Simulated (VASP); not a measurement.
WS2 (2H layered): the band gap from VASP (plane waves, PAW) at several levels of theory. Gaps are without spin-orbit coupling. Each level names its cell: its own relaxed one, PBE's, or the starting one. For LDA, PBE and PBEsol the gap is the smallest over the k-mesh and a band path, with the conduction-band minimum between Γ and K. For SCAN and r2SCAN it is from the 9×9×2 mesh alone, which has no point exactly at that minimum, so these two gaps can come out slightly too large. Without a dispersion term in the relaxation, distances and binding between the weakly bound layers, chains or molecules are unreliable, and so is what depends on them.

| level | band gap (eV) |
|---|---|
| LDA (own cell) | 0.86 |
| PBE (own cell) [volume +15 % from the start] | 1.51 |
| PBEsol (own cell) | 1.10 |
| SCAN (own cell) | 1.36 |
| r2SCAN (own cell) | 1.40 |

The cell of the LDA (own cell) run:

Space group P6₃/mmc (No. 194); a = b = 3.1284 Å, c = 12.1781 Å, α = β = 90.00°, γ = 120.00°

| atom | site | symmetry | x | y | z |
|---|---|---|---|---|---|
| W | 2c | -6m2 | 0.3333 | 0.6667 | 0.2500 |
| S | 4f | 3m. | 0.6667 | 0.3333 | 0.1216 |

Only levels that ran to the end are used. Left out are those held back, those with too coarse a band path, GW runs whose mesh misses a band edge, hybrids' fits of cells that aren't cubic and levels without matching references; a question may draw on a part of the rest.

The compound is WS2 in the 2H layered structure.
